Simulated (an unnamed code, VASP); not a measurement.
# Ba2C: VASP beside the unnamed code, part 2 of 2

Aim: how closely do two programs agree when they are given the same cell, functional and k mesh? The cell is generated by rule, not measured, and may not be a known phase. The cell is taken from a series of runs on this material, whose earlier steps may have relaxed, scaled, displaced or heated it; both programs get it as it stands.

VASP 6.6.1 and the unnamed code.

So far: The structure; the unnamed code: zone-centre phonons, PBEsol.

## 3. VASP: zone-centre phonons, PBEsol

Level of this step: PBEsol; plane waves and PAW (C, Ba_sv); invented cell (VASP).

The same cell, functional, mesh and smearing now go to VASP, with its own data sets.

Lines of VASP's logs that name or quote its potential files are left out.

Contents of INCAR:

```
SYSTEM = Ba2C
PREC = Accurate
ENCUT = 600
EDIFF = 1E-08
NELM = 120
ISMEAR = 1
SIGMA = 0.2
LREAL = .FALSE.
ALGO = Normal
GGA = PS
NBANDS = 18
LORBIT = 11
LWAVE = .FALSE.
LCHARG = .FALSE.
ISIF = 2
IBRION = 8
LASPH = .TRUE.
GGA_COMPAT = .FALSE.
KPAR = 2
```

Contents of POSCAR:

```
Ba2C
1.0
    0.0000000000      3.4389909391      3.4389909391
    3.4389909391      0.0000000000      3.4389909391
    3.4389909391      3.4389909391      0.0000000000
C Ba
1 2
Direct
    0.0000000000      0.0000000000      0.0000000000
    0.7500000000      0.7500000000      0.7500000000
    0.2500000000      0.2500000000      0.2500000000
```

Contents of KPOINTS:

```
Automatic mesh
0
Gamma
10 10 10
0 0 0
```

The projector-augmented-wave data sets are C and Ba_sv (PBE family, release 64).

Command:

```bash
$ mpirun -np 2 vasp_std
```

Numbers of over 12 decimals in the logs are rounded to 6 here.

The log of the run:

```text
[banner, memory and clock lines left out]
running    2 mpi-ranks, on    1 nodes
 distrk:  each k-point on    1 cores,    2 groups
 distr:  one band on    1 cores,    1 groups

 POSCAR found type information on POSCAR C Ba
 POSCAR found :  2 types and       3 ions
|                                                                             |
|               ----> ADVICE to this user running VASP <----                  |
|                                                                             |
|     You enforced a specific xc type in the INCAR file but a different       |
|     [... a line on the potential file left out ...]
|     I HOPE YOU KNOW WHAT YOU ARE DOING!                                     |
|                                                                             |

 LDA part: xc-table for (Slater+PW92), standard interpolation
 POSCAR, INCAR and KPOINTS ok, starting setup
 FFT: planning ... GRIDC
 FFT: planning ... GRID_SOFT
 FFT: planning ... GRID
 WAVECAR not read
 entering main loop
       N       E                     dE             d eps       ncg     rms          rms(c)
DAV:   1     0.154402042481E+03    0.15440E+03   -0.12032E+04  1692   0.133E+03
DAV:   2    -0.583926629864E+01   -0.16024E+03   -0.15643E+03  2354   0.231E+02
DAV:   3    -0.149870481294E+02   -0.91478E+01   -0.91121E+01  2322   0.566E+01
DAV:   4    -0.152037260031E+02   -0.21668E+00   -0.21650E+00  2576   0.706E+00
DAV:   5    -0.152058601556E+02   -0.21342E-02   -0.21339E-02  2330   0.637E-01    0.101E+01
DAV:   6    -0.127228238004E+02    0.24830E+01   -0.41671E+01  1974   0.176E+01    0.881E+00
DAV:   7    -0.119568464926E+02    0.76598E+00   -0.59338E+00  1942   0.671E+00    0.289E+00
DAV:   8    -0.118794315444E+02    0.77415E-01   -0.34508E-01  1826   0.284E+00    0.105E+00
DAV:   9    -0.118748952183E+02    0.45363E-02   -0.28159E-02  2552   0.803E-01    0.258E-01
DAV:  10    -0.118751929042E+02   -0.29769E-03   -0.50316E-03  2200   0.258E-01    0.970E-02
DAV:  11    -0.118749738254E+02    0.21908E-03   -0.19361E-03  2244   0.115E-01    0.168E-02
DAV:  12    -0.118749688224E+02    0.50030E-05   -0.96830E-05  2074   0.307E-02    0.880E-03
DAV:  13    -0.118749673858E+02    0.14366E-05   -0.46753E-06  2114   0.120E-02    0.388E-03
DAV:  14    -0.118749669861E+02    0.39970E-06   -0.39641E-06  2036   0.456E-03    0.113E-03
DAV:  15    -0.118749670106E+02   -0.24510E-07   -0.15423E-07  1748   0.170E-03    0.533E-04
DAV:  16    -0.118749670038E+02    0.67773E-08   -0.52407E-09  1180   0.357E-04
   1 F= -.11874967E+02 E0= -.11876930E+02  d E =0.588859E-02
 Linear response reoptimize wavefunctions to high precision
DAV:   1    -0.118749669988E+02    0.49945E-08   -0.58598E-09  1686   0.208E-04
DAV:   2    -0.118749669989E+02   -0.36607E-10   -0.18552E-10  1042   0.801E-05
 Linear response DOF=           2
 Linear response progress:
  Degree of freedom:   1/  2
       N       E                     dE             d eps       ncg     rms          rms(c)
RMM:   1    -0.117935483953E+00   -0.11794E+00   -0.12514E-03  6520   0.122E+00
RMM:   2    -0.113620594065E+00    0.43149E-02   -0.63973E-03  6364   0.264E-01    0.977E-02
RMM:   3    -0.113804648979E+00   -0.18405E-03   -0.12662E-03  6637   0.128E-01    0.458E-02
RMM:   4    -0.114209805838E+00   -0.40516E-03   -0.44988E-04  6390   0.881E-02    0.130E-02
RMM:   5    -0.114079800158E+00    0.13001E-03   -0.59820E-05  7096   0.231E-02    0.367E-03
RMM:   6    -0.114103083770E+00   -0.23284E-04   -0.48590E-06  7380   0.728E-03    0.128E-03
RMM:   7    -0.114106906220E+00   -0.38224E-05   -0.58520E-07  7889   0.225E-03    0.482E-04
RMM:   8    -0.114107914031E+00   -0.10078E-05   -0.55623E-07  8284   0.678E-04    0.182E-04
RMM:   9    -0.114108692114E+00   -0.77808E-06    0.17966E-07  8405   0.233E-04    0.103E-04
RMM:  10    -0.114109179735E+00   -0.48762E-06    0.44170E-08  7281   0.181E-04    0.226E-05
RMM:  11    -0.114109290183E+00   -0.11045E-06    0.14439E-08  8616   0.781E-05    0.909E-06
RMM:  12    -0.114109239446E+00    0.50737E-07   -0.60513E-09  7913   0.568E-05    0.182E-06
RMM:  13    -0.114109243193E+00   -0.37472E-08   -0.50506E-08  8464   0.475E-05    0.655E-07
 first order change of Fermi-energy  -0.22457E-03
 force on displaced ion       1 direction 1 :  -2.642   0.000   0.000
 Linear response progress:
  Degree of freedom:   2/  2
       N       E                     dE             d eps       ncg     rms          rms(c)
RMM:   1    -0.198672371347E+00   -0.19867E+00    0.28912E-01 11074   0.280E+00
RMM:   2    -0.206221525988E+00   -0.75492E-02   -0.30511E-02 11707   0.624E-01    0.920E-02
RMM:   3    -0.206652929898E+00   -0.43140E-03   -0.20703E-03 13314   0.176E-01    0.568E-02
RMM:   4    -0.206782185485E+00   -0.12926E-03   -0.22592E-04 12060   0.762E-02    0.114E-02
RMM:   5    -0.206852857789E+00   -0.70672E-04   -0.35803E-05 13833   0.186E-02    0.499E-03
RMM:   6    -0.206905107582E+00   -0.52250E-04   -0.46567E-06 13150   0.733E-03    0.839E-04
RMM:   7    -0.206907172072E+00   -0.20645E-05   -0.10614E-06 14785   0.210E-03    0.535E-04
RMM:   8    -0.206909421566E+00   -0.22495E-05   -0.23990E-07 13924   0.944E-04    0.169E-04
RMM:   9    -0.206911018815E+00   -0.15972E-05   -0.65887E-08 14078   0.482E-04    0.568E-05
RMM:  10    -0.206910929928E+00    0.88887E-07   -0.10197E-08 14438   0.270E-04    0.187E-05
RMM:  11    -0.206910892206E+00    0.37722E-07    0.46747E-08 14908   0.195E-04    0.540E-06
RMM:  12    -0.206910945701E+00   -0.53495E-07    0.68905E-08 14565   0.164E-04    0.373E-06
RMM:  13    -0.206910972990E+00   -0.27289E-07    0.70438E-08 14385   0.152E-04    0.869E-07
RMM:  14    -0.206910970868E+00    0.21227E-08    0.46263E-08 13608   0.146E-04    0.462E-07
 first order change of Fermi-energy   0.10111E-03
 force on displaced ion       2 direction 1 :  -2.152  -0.000  -0.000
 Linear response finished
```

Parts of OUTCAR (step 3):

```text
ion  position               nearest neighbor table
   1  0.000  0.000  0.000-   2 2.98   2 2.98   2 2.98   2 2.98   3 2.98   3 2.98   3 2.98   3 2.98

  LATTYP: Found a face centered cubic cell.
 ALAT       =     6.8779818782

 Subroutine GETGRP returns: Found 48 space group operations
 (whereof 48 operations were pure point group operations)

The static configuration has the point symmetry O_h .

 Found     47 irreducible k-points:

   k-points           NKPTS =     47   k-points in BZ     NKDIM =     47   number of bands    NBANDS=     18

   dimension x,y,z NGX =    40 NGY =   40 NGZ =   40
   dimension x,y,z NGXF=    80 NGYF=   80 NGZF=   80

   ENCUT  =  600.0 eV  44.10 Ry    6.64 a.u.   9.71  9.71  9.71*2*pi/ulx,y,z

   NELECT =      24.0000    total number of electrons

 k-points in reciprocal lattice and weights: Automatic mesh
   0.00000000  0.00000000  0.00000000       0.001
   0.10000000  0.00000000  0.00000000       0.008
   0.20000000  0.00000000  0.00000000       0.008
   0.30000000  0.00000000  0.00000000       0.008
   0.40000000  0.00000000  0.00000000       0.008
   0.50000000  0.00000000  0.00000000       0.004
   0.10000000  0.10000000  0.00000000       0.006
   0.20000000  0.10000000  0.00000000       0.024
   0.30000000  0.10000000  0.00000000       0.024
[...]
-0.30000000  0.40000000  0.20000000       0.024
  -0.30000000  0.50000000  0.20000000       0.012

 average (electrostatic) potential at core
       1 -50.3311       2 -36.2701       3 -36.2701

  Total        0.8556641      0.8556641      0.8556641      0.0000000      0.0000000     -0.0000000
  in kB       16.8535270     16.8535270     16.8535270      0.0000000      0.0000000     -0.0000000
  external PRESSURE =      16.8535270 kB  Pullay stress =       0.0000000 kB

  energy-cutoff  :      600.00
  volume of cell :       81.34
      direct lattice vectors                 reciprocal lattice vectors
     0.000000000  3.438990939  3.438990939    -0.145391485  0.145391485  0.145391485
     3.438990939  0.000000000  3.438990939     0.145391485 -0.145391485  0.145391485
     3.438990939  3.438990939  0.000000000     0.145391485  0.145391485 -0.145391485

 POSITION                                       TOTAL-FORCE (eV/Angst)
 -----------------------------------------------------------------------------------
      0.00000      0.00000      0.00000         0.000000      0.000000      0.000000
      5.15849      5.15849      5.15849        -0.000000     -0.000000     -0.000000
      1.71950      1.71950      1.71950         0.000000      0.000000      0.000000
 -----------------------------------------------------------------------------------
    total drift:                                0.000000     -0.000000      0.000000

 Eigenvectors and eigenvalues of the dynamical matrix
 ----------------------------------------------------

   1 f  =    7.490646 THz    47.065117 2PiTHz  249.861057 cm-1    30.978809 meV
             X         Y         Z           dx          dy          dz
      0.000000  0.000000  0.000000    -0.955730   -0.211390   -0.000000
      5.158486  5.158486  5.158486     0.141316    0.031257    0.000000
      1.719495  1.719495  1.719495     0.141316    0.031257   -0.000000

   2 f  =    7.490646 THz    47.065117 2PiTHz  249.861057 cm-1    30.978809 meV
             X         Y         Z           dx          dy          dz
      0.000000  0.000000  0.000000     0.211390   -0.955730   -0.000000
      5.158486  5.158486  5.158486    -0.031257    0.141316    0.000000
      1.719495  1.719495  1.719495    -0.031257    0.141316    0.000000

   3 f  =    7.490646 THz    47.065117 2PiTHz  249.861057 cm-1    30.978809 meV
             X         Y         Z           dx          dy          dz
      0.000000  0.000000  0.000000    -0.000000    0.000000   -0.978829
      5.158486  5.158486  5.158486     0.000000   -0.000000    0.144732
      1.719495  1.719495  1.719495    -0.000000    0.000000    0.144732

   4 f  =    2.304323 THz    14.478486 2PiTHz   76.863930 cm-1     9.529908 meV
             X         Y         Z           dx          dy          dz
      0.000000  0.000000  0.000000    -0.000000   -0.000000   -0.000000
      5.158486  5.158486  5.158486     0.495380   -0.504575    0.001651
      1.719495  1.719495  1.719495    -0.495380    0.504575   -0.001651

   5 f  =    2.304323 THz    14.478486 2PiTHz   76.863930 cm-1     9.529908 meV
             X         Y         Z           dx          dy          dz
      0.000000  0.000000  0.000000     0.000000    0.000000    0.000000
      5.158486  5.158486  5.158486    -0.027357   -0.029169   -0.705975
      1.719495  1.719495  1.719495     0.027357    0.029169    0.705975

   6 f  =    2.304323 THz    14.478486 2PiTHz   76.863930 cm-1     9.529908 meV
             X         Y         Z           dx          dy          dz
      0.000000  0.000000  0.000000     0.000000   -0.000000   -0.000000
      5.158486  5.158486  5.158486     0.503835    0.494524   -0.039956
      1.719495  1.719495  1.719495    -0.503835   -0.494524    0.039956

   7 f/i=    0.000087 THz     0.000547 2PiTHz    0.002903 cm-1     0.000360 meV
             X         Y         Z           dx          dy          dz
      0.000000  0.000000  0.000000    -0.092937   -0.182051    0.010707
      5.158486  5.158486  5.158486    -0.314270   -0.615610    0.036206
      1.719495  1.719495  1.719495    -0.314270   -0.615610    0.036206

   8 f/i=    0.000087 THz     0.000547 2PiTHz    0.002903 cm-1     0.000360 meV
             X         Y         Z           dx          dy          dz
      0.000000  0.000000  0.000000    -0.000090   -0.011971   -0.204331
      5.158486  5.158486  5.158486    -0.000304   -0.040482   -0.690951
      1.719495  1.719495  1.719495    -0.000304   -0.040482   -0.690951

   9 f/i=    0.000087 THz     0.000547 2PiTHz    0.002903 cm-1     0.000360 meV
             X         Y         Z           dx          dy          dz
      0.000000  0.000000  0.000000    -0.182365    0.092783   -0.005356
      5.158486  5.158486  5.158486    -0.616674    0.313748   -0.018111
      1.719495  1.719495  1.719495    -0.616674    0.313748   -0.018111

 ELASTIC MODULI CONTR FROM IONIC RELAXATION (kBar)
 Direction    XX          YY          ZZ          XY          YZ          ZX
 --------------------------------------------------------------------------------
 XX          -0.0000      0.0000      0.0000     -0.0000      0.0000     -0.0000
 YY           0.0000     -0.0000      0.0000     -0.0000     -0.0000      0.0000
 ZZ           0.0000      0.0000     -0.0000      0.0000     -0.0000     -0.0000
 XY          -0.0000     -0.0000      0.0000    -28.9733     -0.0000      0.0000
 YZ           0.0000     -0.0000     -0.0000     -0.0000    -28.9733      0.0000
 ZX          -0.0000      0.0000     -0.0000      0.0000      0.0000    -28.9733
 --------------------------------------------------------------------------------
```

## 4. Differences

Known differences besides the potentials themselves: the cutoff is 420 eV in the unnamed code and 600 eV in VASP; the unnamed code makes its cores anew for this functional, VASP keeps those of its PBE data sets. Total energies have different zeros and are not compared.

Both answers:

| quantity | unnamed code | VASP | difference |
| --- | --- | --- | --- |
| optical mode 1 to 3 (cm⁻¹) | 68.6 | 76.9 | -10.70 % |
| optical mode 4 to 6 (cm⁻¹) | 230.8 | 249.9 | -7.63 % |

Modes are paired by rising frequency, not by their patterns, so a pair may set unlike modes beside each other; they are those without the splitting of longitudinal modes.

## 5. Summary of results

```yaml
r_m_s_difference_of_the_optical_zone_centre_modes_each_program_s_sorted_by_frequency_zone_centre_phonons_pbesol: 15 cm⁻¹
difference_in_optical_mode_1_to_3_zone_centre_phonons_pbesol: -10.7 %
```

The r.m.s. difference of the optical zone-centre modes, each program's sorted by frequency is 15 cm⁻¹ (zone-centre phonons, PBEsol). Among the rows given in per cent, the largest difference of the zone-centre phonons, PBEsol pair is in optical mode 1 to 3, -10.7 %. What causes the difference of the zone-centre phonons, PBEsol pair stays open here. 1 further pair of this series is not shown here. Such differences can come from data sets, numerical settings and the points named under the comparisons, not from the functional's error against experiment.

[Lines on the potential files, build, host, timing and source positions are cut from VASP's logs without a mark.]

[Logs are printed without paths, hosts, clocks, repeated set-up lines and the standing remarks that a program may print on its own settings, such as how far it seeks lower states.]

[Hosts, paths, dates, database ids (printed as entryN), source tags and the programs' standing remarks are cut or masked in the printed files.]

[VASP runs that did not converge can be left out without a line of their own.]
